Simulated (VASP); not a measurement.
Given:

```
CELL_PARAMETERS angstrom
      4.12000     0.00000     0.00000
      0.00000     4.12000     0.00000
      0.00000     0.00000     4.12000
ATOMIC_POSITIONS crystal
  Cs 0.02913 0.01214 0.00000
  Cl 0.50000 0.50000 0.50000
```

These are PBE GGA, VASP's PBE PAW potentials (set 64) (plane waves; VASP) values and carry that method's errors. Settings: 400 eV cut-off, 5×5×5 Γ-centred mesh, Gaussian smearing of 0.050 eV, potentials Cs_sv Cl.

Energy and stress use the plane-wave basis of the starting cell.

Question: The ions, cell shape and volume are relaxed. Predict the relaxed structure.

Answer: 
```
CELL_PARAMETERS angstrom
      4.20778    -0.00007     0.00000
     -0.00007     4.20714     0.00000
      0.00000     0.00000     4.20730
ATOMIC_POSITIONS crystal
  Cs 0.01441 0.00606 0.00000
  Cl 0.51471 0.50607 0.50000
```
Space group Pm-3m (221), at a tolerance of 0.03 Å.

Question: How do energy and volume change from the first to the last step?

Answer: The energy (σ→0) changes by -10.9 meV/atom and the volume by +6.5 %, in 17 ionic steps.

The compound is CsCl in the CsCl type structure. In the starting cell atoms are displaced from their ideal sites. This run relaxes it. Symmetry was kept, so distortions that lower it aren't found.
